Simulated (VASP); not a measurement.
Computed with PBE GGA with D4 dispersion, VASP's PBE PAW potentials (set 64) (plane waves; VASP 6.6.1).

A VASP calculation is set up with these files.

### POSCAR
```
ZnSe
4.0063320
  0.0000000000   0.7071066984   0.7071066984
  0.7071066984   0.0000000000   0.7071066984
  0.7071066984   0.7071066984   0.0000000000
Zn Se
1 1
Cart
  0.0000000000   0.0000000000   0.0000000000
  0.3535533492   0.3535533492   0.3535533492
```

KPOINTS:
```
k-points along high-symmetry lines
15
Line-mode
Reciprocal
  0.000000   0.000000   0.000000 ! GAMMA
 -0.500000  -0.500000   0.000000 ! X

 -0.500000  -0.500000   0.000000 ! X
 -0.375000  -0.375000   0.250000 ! U

 -0.375000  -0.000000   0.375000 ! K
  0.000000   0.000000   0.000000 ! GAMMA

  0.000000   0.000000   0.000000 ! GAMMA
 -0.000000   0.000000   0.500000 ! L

 -0.000000   0.000000   0.500000 ! L
 -0.500000  -0.250000   0.250000 ! W

 -0.500000  -0.250000   0.250000 ! W
 -0.500000  -0.500000   0.000000 ! X
```

**INCAR**
```
SYSTEM = ZnSe
PREC = Accurate
ENCUT = 520
EDIFF = 1E-7
NELM = 100
ALGO = Normal
LREAL = .FALSE.
LASPH = .TRUE.
ISMEAR = 0
SIGMA = 0.05
GGA = PE
IVDW = 13
LMAXMIX = 4
LWAVE = .FALSE.
LCHARG = .FALSE.
LORBIT = 11
ICHARG = 11
```

POTCAR, in this order: Zn Se (PBE.64 set). Program: vasp_std. Read from the step before: CHGCAR.

The resulting files:

### OUTCAR
```
 ion  position               nearest neighbor table
   1  0.000  0.000  0.000-   2 2.45   2 2.45   2 2.45   2 2.45
   2  0.250  0.250  0.250-   1 2.45   1 2.45   1 2.45   1 2.45
  LATTYP: Found a face centered cubic cell.
 ALAT       =     5.6658083868
 Subroutine PRICEL returns:
 Original cell was already a primitive cell.
 Subroutine GETGRP returns: Found 24 space group operations
The static configuration has the point symmetry T_d .
The dynamic configuration has the point symmetry T_d .
 Subroutine INISYM returns: Found 24 space group operations
   k-points           NKPTS =     90   k-points in BZ     NKDIM =     90   number of bands    NBANDS=     13
   number of dos      NEDOS =    301   number of ions     NIONS =      2
   total plane-waves  NPLWV =  27000
   dimension x,y,z NGX =    30 NGY =   30 NGZ =   30
   dimension x,y,z NGXF=    60 NGYF=   60 NGZF=   60
   ions per type =               1   1
   PREC   = accura    normal or accurate (medium, high low for compatibility)
   ISTART =      0    job   : 0-new  1-cont  2-samecut
   ICHARG =     11    charge: 1-file 2-atom 10-const
   ISPIN  =      1    spin polarized calculation?
   LNONCOLLINEAR =      F non collinear calculations
   LSORBIT =      F    spin-orbit coupling
   INIWAV =      1    electr: 0-lowe 1-rand  2-diag
   ENCUT  =  520.0 eV  38.22 Ry    6.18 a.u.   7.45  7.45  7.45*2*pi/ulx,y,z
...
```

### OSZICAR
```
       N       E                     dE             d eps       ncg     rms          rms(c)
DAV:   1     0.876873306897E+02    0.87687E+02   -0.91848E+03  2340   0.161E+03
DAV:   2     0.795900321603E+00   -0.86891E+02   -0.82808E+02  2485   0.286E+02
DAV:   3    -0.490390641796E+01   -0.56998E+01   -0.56016E+01  2875   0.709E+01
DAV:   4    -0.495601758435E+01   -0.52111E-01   -0.52098E-01  2550   0.712E+00
DAV:   5    -0.495628880956E+01   -0.27123E-03   -0.27122E-03  2855   0.480E-01
DAV:   6    -0.495629111442E+01   -0.23049E-05   -0.23049E-05  2610   0.446E-02
DAV:   7    -0.495629114263E+01   -0.28208E-07   -0.28190E-07  2868   0.455E-03
   1 F= -.55906525E+01 E0= -.55906525E+01  d E =-.689329E-14
```

### OUTCAR
```
 val. band max:        1.6208994091   @ k =   0.0000   0.0000   0.0000

 cond. band min:       2.9152475328   @ k =   0.0000   0.0000   0.0000



 k-point     1 :       0.0000    0.0000    0.0000
  band No.  band energies     occupation
      1     -11.6444      2.00000
      2      -4.9280      2.00000
      3      -4.9280      2.00000
      4      -4.9280      2.00000
      5      -4.5573      2.00000
      6      -4.5573      2.00000
      7       1.6209      2.00000
      8       1.6209      2.00000
      9       1.6209      2.00000
     10       2.9152      0.00000
     11       7.4214      0.00000
     12       7.4214      0.00000
     13       7.4214      0.00000

 k-point     2 :      -0.0357   -0.0357    0.0000
  band No.  band energies     occupation
      1     -11.6331      2.00000
      2      -4.9288      2.00000
      3      -4.9255      2.00000
      4      -4.9255      2.00000
      5      -4.5584      2.00000
      6      -4.5567      2.00000
      7       1.4185      2.00000
      8       1.5815      2.00000
      9       1.5815      2.00000
     10       3.1298      0.00000
     11       7.3422      0.00000
     12       7.4806      0.00000
     13       7.4806      0.00000

 k-point     3 :      -0.0714   -0.0714    0.0000
  band No.  band energies     occupation
      1     -11.5995      2.00000
      2      -4.9312      2.00000
      3      -4.9181      2.00000
      4      -4.9181      2.00000
      5      -4.5613      2.00000
      6      -4.5549      2.00000
      7       1.0028      2.00000
      8       1.4690      2.00000
      9       1.4690      2.00000
     10       3.5788      0.00000
     11       7.1302      0.00000
     12       7.6526      0.00000
     13       7.6526      0.00000

 k-point     4 :      -0.1071   -0.1071    0.0000
  band No.  band energies     occupation
      1     -11.5447      2.00000
      2      -4.9345      2.00000
      3      -4.9059      2.00000
      4      -4.9059      2.00000
...
```

The density is held fixed in this step, so its total energy and stress have no physical meaning.

The compound is ZnSe in the zinc blende structure. It was relaxed first.
